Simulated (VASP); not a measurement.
# Hf, STM pictures by Tersoff and Hamann: which settings are enough?

Hf, slab, 7 atoms in the cell. PBE, Tersoff-Hamann STM maps; PAW potentials Hf_pv (PBE set). VASP 6.6.1.

Wanted: mean density at the tip within 15 %; corrugation within 0.06 Å.

POSCAR:
```
Hf
1.0
    3.1966985242      0.0000000000      0.0000000000
   -1.5983492621      2.7684221302      0.0000000000
    0.0000000000      0.0000000000     30.1734000000
Hf
7
Direct
    0.6666666667      0.3333333334      0.2485633041
    0.3333333333      0.6666666666      0.3323755361
    0.6666666667      0.3333333334      0.4161877680
    0.3333333333      0.6666666666      0.5000000000
    0.6666666667      0.3333333334      0.5838122320
    0.3333333333      0.6666666666      0.6676244639
    0.6666666667      0.3333333334      0.7514366959
```

The series start from k mesh: 12 × 12 × 1; Cutoff ENCUT (eV): 500; SCF threshold EDIFF (eV): 1e-7; PREC: Accurate. Each series keeps the choices made before it, and each single choice may use up half of a tolerance. Times cover all steps of a run.

## k mesh

| k mesh | Mean density at the tip, largest deviation | Corrugation, largest deviation (Å) |
|---|---|---|
| 5 × 5 × 1 | 28 % | 0.050 |
| 8 × 8 × 1 | 11 % | 0.017 |
| 12 × 12 × 1 | 19 % | 0.043 |
| 17 × 17 × 1 | 2.6 % | 0.009 |
| 23 × 23 × 1 (reference) | 0 % | 0.000 |

Chosen: 17 × 17 × 1, the loosest value from which every tighter one stays within half of the tolerance.

## Cutoff ENCUT (eV)

| Cutoff ENCUT (eV) | Mean density at the tip, largest deviation | Corrugation, largest deviation (Å) | Time (s) |
|---|---|---|---|
| 300 | 1.2 % | 0.011 | 231 |
| 400 | 0.2 % | 0.004 | 273 |
| 500 | 0.36 % | 0.008 | 467 |
| 700 (reference) | 0 % | 0.000 | 734 |

Chosen: 300.

## SCF threshold EDIFF (eV)

| SCF threshold EDIFF (eV) | Mean density at the tip, largest deviation | Corrugation, largest deviation (Å) | Time (s) |
|---|---|---|---|
| 0.0001 | 1.7 % | 0.000 | 184 |
| 1e-5 | 0.7 % | 0.000 | 180 |
| 1e-7 (reference) | 0 % | 0.000 | 231 |

Chosen: 0.0001.

## PREC

| PREC | Mean density at the tip, largest deviation | Corrugation, largest deviation (Å) | Time (s) |
|---|---|---|---|
| Accurate | 0 % | 0.000 | 184 |
| Normal | 2 % | 0.013 | 77 |

Chosen: Normal, the fastest of those that stay within half of the tolerance.

## All choices together

| Input | Mean density at the tip, largest deviation | Corrugation, largest deviation (Å) |
|---|---|---|
| program defaults, k points 0.5 per Å apart (naive) | 25 % | 0.009 |
| chosen settings | 4.7 % | 0.007 |
| reference settings throughout | 0 % | 0.000 |

The tolerance is met.

Values of the reference run: Corrugation: 0.042, 0.154, 0.042, 0.112 Å.

## The input

INCAR.step1:
```
  PREC = Normal
  ENCUT = 300
  EDIFF = 1E-4
  ISMEAR = 0
  SIGMA = 0.02
  LASPH = True
  LREAL = False
  ALGO = Normal
  NELM = 120
  LWAVE = True
  LCHARG = False
  NBANDS = 50
  KPAR = 4
  GGA = PE
  LMAXMIX = 4
```

INCAR.step2, as INCAR.step1 but for:
```
- LWAVE = True
- KPAR = 4
+ ISTART = 1
+ LWAVE = False
+ LPARD = True
+ NBMOD = -3
+ EINT = -0.5 0
```

INCAR.step3, as INCAR.step2 but for:
```
- EINT = -0.5 0
+ EINT = 0 0.5
```

INCAR.step4 to INCAR.step5 change the same tag again: EINT = -1 0, 0 1.

KPOINTS:
```
Automatic mesh
0
Gamma
  17 17 1
  0 0 0
```

Commands (each step's output is kept before the next begins):
```
cat potpaw_PBE.64/Hf_pv/POTCAR > POTCAR
cp INCAR.step1 INCAR
mpirun -np 4 vasp_std > vasp.out
cp INCAR.step2 INCAR
mpirun -np 1 vasp_std > vasp.out
mv PARCHG PARCHG.sample_bias_-0.5_V
cp INCAR.step3 INCAR
mpirun -np 1 vasp_std > vasp.out
mv PARCHG PARCHG.sample_bias_+0.5_V
cp INCAR.step4 INCAR
mpirun -np 1 vasp_std > vasp.out
mv PARCHG PARCHG.sample_bias_-1_V
cp INCAR.step5 INCAR
mpirun -np 1 vasp_std > vasp.out
mv PARCHG PARCHG.sample_bias_+1_V
```

Limits: the tip is a point and the surface isn't relaxed; spin-orbit coupling is left out, which changes bands, gaps and masses where heavy elements take part.

The chosen input took VASP 6.6.1 77 s on 4 cores (Intel Xeon 6975P-C (Granite Rapids)), a shared host.
